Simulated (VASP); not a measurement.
A convergence study with VASP on Ru (hcp): one setting is varied, all else stays as given below, so the limit is that of these other settings. Each run relaxes cell and ions from the cell shown.

```yaml
crystal:
  lattice:
    - [1.35500, -2.34693, 0.00000]
    - [1.35500, 2.34693, 0.00000]
    - [0.00000, 0.00000, 4.28000]
  atoms:
    - { symbol: Ru, position: [0.33333, 0.66667, 0.25000] }
    - { symbol: Ru, position: [0.66667, 0.33333, 0.75000] }
```

These are LDA (Ceperley-Alder, Perdew-Zunger), VASP's LDA PAW potentials (set 64) (plane waves; VASP) values and carry that method's errors. The tightest run used: 550 eV cut-off, 20×20×12 Γ-centred mesh, first-order Methfessel-Paxton smearing of 0.10 eV, potentials Ru_pv.

Q: The settings run are 2×2×1 mesh; 3×3×2 mesh; 4×4×2 mesh; 5×5×3 mesh; 6×6×4 mesh; 7×7×4 mesh; 8×8×5 mesh; 9×9×5 mesh; 10×10×6 mesh; 11×11×6 mesh; 12×12×7 mesh; 13×13×8 mesh; 14×14×8 mesh; 15×15×9 mesh; 16×16×9 mesh; 17×17×10 mesh; 18×18×11 mesh; 19×19×11 mesh; 20×20×12 mesh. From which on does the relaxed volume stay within 0.02 Å³/atom of the tightest run?

A: From 8×8×5 mesh on: it is off by 0.016 there and by no more than 0.02 in any finer run, while 7×7×4 mesh is off by 0.021.
```tsv
setting	relaxed volume (Å³/atom)	E (eV/atom)	irreducible k-points	difference judged (Å³/atom)
2×2×1 mesh	13.029	-10.5524	2	0.091
3×3×2 mesh	13.486	-10.3866	6	0.365
4×4×2 mesh	12.974	-10.8973	8	0.146
5×5×3 mesh	13.072	-10.7036	10	0.048
6×6×4 mesh	13.156	-10.6578	21	0.036
7×7×4 mesh	13.142	-10.6635	24	0.021
8×8×5 mesh	13.104	-10.7169	30	0.016
9×9×5 mesh	13.111	-10.7088	36	0.009
10×10×6 mesh	13.129	-10.6855	56	0.009
11×11×6 mesh	13.120	-10.6895	64	0.001
12×12×7 mesh	13.115	-10.7001	76	0.006
13×13×8 mesh	13.120	-10.6952	105	0.001
14×14×8 mesh	13.123	-10.6924	120	0.003
15×15×9 mesh	13.117	-10.6977	135	0.004
16×16×9 mesh	13.118	-10.6977	150	0.002
17×17×10 mesh	13.122	-10.6916	198	0.002
18×18×11 mesh	13.120	-10.6948	222	0.000
19×19×11 mesh	13.120	-10.6969	240	0.001
20×20×12 mesh	13.120	-10.6956	308	0.000
```

VASP warned of too few bands at 2×2×1 mesh; 3×3×2 mesh.

The material is elemental Ru in the hcp structure. At those two meshes the highest band is occupied, so more bands are needed there.
